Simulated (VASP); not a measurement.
# Ga4As3N (Cm) in VASP: single point with r2SCAN

Aim: the single point of Ga4As3N with r2SCAN.

All numbers are computed with VASP 6.6.1; they aren't measurements. Logs are shortened: lines on timing, memory, paths and dates and some standing lists are left out, and cuts for length are marked.

## 1. The cell of the first run

The structure is monoclinic, space group Cm (No. 8). Conventional cell: a = 14.102 Å, b = 3.820 Å, c = 6.555 Å, α = 90.00°, β = 117.51°, γ = 90.00°. N (site symmetry m) has 4 Ga at 2.02 to 2.20 Å within 2.7 Å. As (site symmetry m) has 4 Ga at 2.35 to 2.50 Å within 3.1 Å. As (site symmetry m) has 4 Ga at 2.37 to 2.51 Å within 3.1 Å. As (site symmetry m) has 4 Ga at 2.36 to 2.48 Å within 3.1 Å. Within 2.7 Å of Ga (site symmetry m) lie 1 N at 2.02 Å and 3 As at 2.41 to 2.48 Å. Within 2.7 Å of Ga (site symmetry m) lie 1 N at 2.02 Å and 3 As at 2.42 to 2.50 Å. Ga (site symmetry m) has 4 As at 2.35 to 2.37 Å within 3.1 Å. Within 2.9 Å of Ga (site symmetry m) lie 2 N at 2.20 Å and 2 As at 2.45 to 2.51 Å.

## 2. Single point, r2SCAN

POSCAR reads:

```
Ga4As3N
1.0
    7.0702210042     -1.9100776801      0.0280608367
    7.0702210042      1.9100776801      0.0280608367
   -3.0808055936      0.0000000000      5.7857592377
N As Ga
1 3 4
Direct
    0.0013026801      0.0013026801      0.6607275050
    0.7430369187      0.7430369187      0.0696276106
    0.4990270318      0.4990270318      0.1731164734
    0.2593331079      0.2593331079      0.5933658677
    0.1625886600      0.1625886600      0.8256219165
    0.9418777084      0.9418777084      0.3149534314
    0.6884982956      0.6884982956      0.3585191899
    0.4543355975      0.4543355975      0.7540680056
```

INCAR.step1 reads:

```
PREC     = Accurate       # precision mode
ENCUT    = 520            # plane-wave cutoff, eV
ISMEAR   = -1             # smearing method
SIGMA    = 0.02           # smearing width, eV
LREAL    = F              # projectors in reciprocal space
LASPH    = T              # aspherical terms in the spheres
NELM     = 60             # most SCF steps
NBANDS   = 46             # bands
GGA      = PE             # functional
ALGO     = Normal         # electronic algorithm
EDIFF    = 1E-4           # SCF threshold, eV
LWAVE    = T              # write WAVECAR
LCHARG   = F              # write CHGCAR
```

INCAR.step2 reads:

```
PREC     = Accurate       # precision mode
ENCUT    = 520            # plane-wave cutoff, eV
EDIFF    = 1E-6           # SCF threshold, eV
ISMEAR   = -1             # smearing method
SIGMA    = 0.02           # smearing width, eV
LREAL    = F              # projectors in reciprocal space
LASPH    = T              # aspherical terms in the spheres
NELM     = 60             # most SCF steps
ALGO     = Normal         # electronic algorithm
ISIF     = 2              # what is computed and relaxed
LWAVE    = F              # write WAVECAR
LCHARG   = F              # write CHGCAR
METAGGA  = R2SCAN         # meta-GGA
LMIXTAU  = T            
NBANDS   = 46             # bands
ISTART   = 1
```

KPOINTS reads:

```
regular mesh
0
Gamma
  6 6 4
```

Potentials or basis: VASP PAW PBE potentials, release 64 (N, As, Ga_d).

Run with:

```bash
cat potpaw_PBE.64/N/POTCAR potpaw_PBE.64/As/POTCAR potpaw_PBE.64/Ga_d/POTCAR > POTCAR
cp INCAR.step1 INCAR
mpirun -np 1 vasp_std > vasp.out
cp INCAR.step2 INCAR
mpirun -np 1 vasp_std > vasp.out
```

OUTCAR:

```text
PREC = Accurate
   ENCUT = 520
   EDIFF = 1E-6
   ISMEAR = -1
   LREAL = F
   LASPH = T
   NELM = 60
   ISIF = 2
   METAGGA = R2SCAN
   ISTART = 1

 ion  position               nearest neighbor table
   1  0.001  0.001  0.661-   6 2.02   5 2.02   8 2.20   8 2.20
   2  0.743  0.743  0.070-   7 2.35   5 2.41   5 2.41   6 2.50
   3  0.499  0.499  0.173-   7 2.37   6 2.42   6 2.42   8 2.51
   4  0.259  0.259  0.593-   7 2.36   7 2.36   8 2.45   5 2.48
   5  0.163  0.163  0.826-   1 2.02   2 2.41   2 2.41   4 2.48
   6  0.942  0.942  0.315-   1 2.02   3 2.42   3 2.42   2 2.50
   7  0.688  0.688  0.359-   2 2.35   4 2.36   4 2.36   3 2.37
   8  0.454  0.454  0.754-   1 2.20   1 2.20   4 2.45   3 2.51

  Warning from LATTYP: Got some problem with cell dimensions!
  Tried to take original basis but could not verify dimensions!
  LATTYP: Found a base centered monoclinic cell.
 ALAT       =    14.1019061372
 B/A-ratio  =     0.2708963826
 C/A-ratio  =     0.4648218425
 COS(beta)  =    -0.4618698255

  Lattice vectors:

 A1 = (  -3.9894154106,   1.9100776801,  -5.8138200744)
 A2 = (  -3.9894154106,  -1.9100776801,  -5.8138200744)
 A3 = (  -3.0808055936,   0.0000000000,   5.7857592377)

Analysis of symmetry for initial positions (statically):
=====================================================================
 Subroutine PRICEL returns:
 Original cell was already a primitive cell.

 Routine SETGRP: Setting up the symmetry group for a
 base centered monoclinic supercell.

 Subroutine GETGRP returns: Found  2 space group operations
 (whereof  2 operations were pure point group operations)
 out of a pool of  4 trial point group operations.

The static configuration has the point symmetry C_1h.

Analysis of symmetry for dynamics (positions and initial velocities):
=====================================================================
 Subroutine PRICEL returns:
 Original cell was already a primitive cell.

 Routine SETGRP: Setting up the symmetry group for a
 base centered monoclinic supercell.

 Subroutine GETGRP returns: Found  2 space group operations
 (whereof  2 operations were pure point group operations)
 out of a pool of  4 trial point group operations.

The dynamic configuration has the point symmetry C_1h.

 Subroutine INISYM returns: Found  2 space group operations
 (whereof  2 operations are pure point group operations),
 and found     1 'primitive' translations

[... 108 lines left out ...]
   EDIFFG = 0.1E-04   stopping-criterion for IOM
   NSW    =      0    number of steps for IOM
   IBRION =     -1    ionic relax: 0-MD 1-quasi-New 2-CG
   NFREE  =      0    steps in history (QN), initial steepest desc. (CG)
   ISIF   =      2    stress and relaxation
   ISYM   =      2    0-nonsym 1-usesym 2-fastsym
   POTIM  = 0.5000    time-step for ionic-motion
   TEBEG  =    0.0;   TEEND  =   0.0 temperature during run
   PSTRESS=    0.0 pullay stress
   NELECT =      72.0000    total number of electrons
   NUPDOWN=      -1.0000    fix difference up-down
   EMIN   =  10.00;   EMAX   =-10.00  energy-range for DOS
   EFERMI =   0.00;   METHOD = LEGACY
   ISMEAR =    -1;   SIGMA  =   0.02  broadening in eV -4-tet -1-fermi 0-gaus
   EFERMI_NEDOS =   21; number of points for ismear=-14 and -15
   IALGO  =     38    algorithm
   IMIX   =      4    mixing-type and parameters
     AMIX     =   0.40;   BMIX     =  1.00
     AMIX_MAG =   1.60;   BMIX_MAG =  1.00
  volume/ion in A,a.u.               =      19.57       132.10
  Fermi-wavevector in a.u.,A,eV,Ry     =   1.263539  2.387742 21.722114  1.596530
  Thomas-Fermi vector in A             =   2.396890
   LORBIT       =      0    0 simple, 1 ext, 2 COOP (PROOUT), +10 PAW based schemes
   METAGGA = R2SCAN    functional components
   LHFCALC =     F    Hartree Fock is set to
   AEXX    =    0.0000 exact exchange contribution
   IVDW    =     0    specifies the selected vdW correction
   LEPSILON=     F    determine dielectric tensor
   LRPA    =     F    only Hartree local field effects (RPA)
 non-spin polarized calculation
  energy-cutoff  :      520.00
  volume of cell :      156.60
 maximum number of plane-waves:      4233
   NGX = 27   NGY = 27   NGZ = 25

 number of electron      72.0000009 magnetization

 Free energy of the ion-electron system (eV)
  ---------------------------------------------------
  ext. energy  EPLUGINS =         0.00000000
  ---------------------------------------------------
  free energy    TOTEN  =      -101.12626910 eV

  energy without entropy =     -101.12544137  energy(sigma->0) =     -101.12585524

 E-fermi :   4.4363     XC(G=0): -10.7019

 val. band max:        4.3752612347   @ k =   0.1667   0.1667   0.0000
 cond. band min:       4.4468351069   @ k =   0.0000   0.0000   0.0000
 fundamental gap:      0.0715738722
 Fermi energy:         4.4363415225

 k-point     1 :       0.0000    0.0000    0.0000
  band No.  band energies     occupation
      1     -12.3467      2.00000
      2     -11.5416      2.00000
      3     -11.4391      2.00000
      4     -11.4332      2.00000
      5     -11.3893      2.00000
      6     -11.3725      2.00000
[... 1165 lines left out ...]
     45      10.2890      0.00000
     46      10.4996      0.00000

 [... further k-points ...]

------------------------ aborting loop because EDIFF is reached ----------------------------------------

  FORCE on cell =-STRESS in cart. coord.  units (eV):
  Direction    XX          YY          ZZ          XY          YZ          ZX
  --------------------------------------------------------------------------------------
  -------------------------------------------------------------------------------------
  Total        0.1910035      0.1560096      0.2164178      0.0000000      0.0000000      0.0347259
  in kB        1.9541626      1.5961387      2.2141772      0.0000000      0.0000000      0.3552815
  external PRESSURE =       1.9214928 kB  Pullay stress =       0.0000000 kB

 VOLUME and BASIS-vectors are now :
 -----------------------------------------------------------------------------
  energy-cutoff  :      520.00
  volume of cell :      156.60
      direct lattice vectors                 reciprocal lattice vectors
     7.070221004 -1.910077680  0.028060837     0.070570008 -0.261769458  0.037577173
     7.070221004  1.910077680  0.028060837     0.070570008  0.261769458  0.037577173
    -3.080805594  0.000000000  5.785759238    -0.000684527  0.000000000  0.172473666

 POSITION                                       TOTAL-FORCE (eV/Angst)
 -----------------------------------------------------------------------------------
     -2.01715      0.00000      3.82288        -0.032648      0.000000      0.015440
     10.29236      0.00000      0.44455         0.008909      0.000000      0.000701
      6.52312      0.00000      1.02962        -0.002118      0.000000     -0.004653
      1.83904      0.00000      3.44763         0.002248      0.000000      0.007065
     -0.24451      0.00000      4.78597         0.036536      0.000000      0.014540
     12.34826      0.00000      1.87510         0.000182      0.000000     -0.047138
      8.63114      0.00000      2.11295         0.002569      0.000000      0.008217
      4.10137      0.00000      4.38835        -0.015679      0.000000      0.005827
 -----------------------------------------------------------------------------------
    total drift:                               -0.009632      0.000000     -0.000182

  FREE ENERGIE OF THE ION-ELECTRON SYSTEM (eV)
  ---------------------------------------------------
  free  energy   TOTEN  =      -101.1262691004 eV

  energy  without entropy=     -101.1254413700  energy(sigma->0) =     -101.12585524
```

OSZICAR.step1:

```text
N       E                     dE             d eps       ncg     rms          rms(c)
DAV:   1     0.689142688420E+03    0.68914E+03   -0.32860E+04  4640   0.237E+03
DAV:   2     0.836537586105E+02   -0.60549E+03   -0.58143E+03  4578   0.636E+02
DAV:   3    -0.287512710545E+02   -0.11241E+03   -0.10904E+03  4966   0.185E+02
DAV:   4    -0.374811298503E+02   -0.87299E+01   -0.86342E+01  5808   0.514E+01
DAV:   5    -0.376629351239E+02   -0.18181E+00   -0.18150E+00  5158   0.769E+00    0.945E+00
DAV:   6    -0.352640105088E+02    0.23989E+01   -0.85422E+00  7428   0.275E+01    0.441E+00
DAV:   7    -0.351520349859E+02    0.11198E+00   -0.24400E+00  4704   0.892E+00    0.296E+00
DAV:   8    -0.351629949588E+02   -0.10960E-01   -0.84419E-01  6416   0.518E+00    0.130E+00
DAV:   9    -0.351429587765E+02    0.20036E-01   -0.16643E-01  6076   0.417E+00    0.518E-01
DAV:  10    -0.351442608175E+02   -0.13020E-02   -0.33162E-02  4938   0.190E+00    0.124E-01
DAV:  11    -0.351453371526E+02   -0.10763E-02   -0.92707E-03  5292   0.693E-01    0.158E-01
DAV:  12    -0.351454021646E+02   -0.65012E-04   -0.64186E-04  5180   0.301E-01
   1 F= -.35145402E+02 E0= -.35144735E+02  d E =-.133524E-02
```

Run time: 21 min. Hardware: 1 thread of Intel Xeon 6975P-C (Granite Rapids), shared host; peak memory 0.57 GiB.

What came out:

```
Free energy            : -101.1263 eV
Pressure               : 0.2 GPa
Largest force          : 0.047 eV/Å
Band gap on the k mesh : 0.02 eV (least direct gap 0.08 eV)
```

Forces on the atoms (eV/Å):
```
N   -0.033  0.000  0.015
As   0.009  0.000  0.001
As  -0.002  0.000 -0.005
As   0.002  0.000  0.007
Ga   0.037  0.000  0.015
Ga   0.000  0.000 -0.047
Ga   0.003  0.000  0.008
Ga  -0.016  0.000  0.006
```

Caveat: the smearing spreads over this small gap; semilocal functionals underestimate gaps, and a narrow one can read as zero; the PAW data sets were made with another functional, which shifts forces and pressure a little. A k mesh can miss the band edges.

The gap in the log of VASP goes by the Fermi energy; the results here count the filled bands.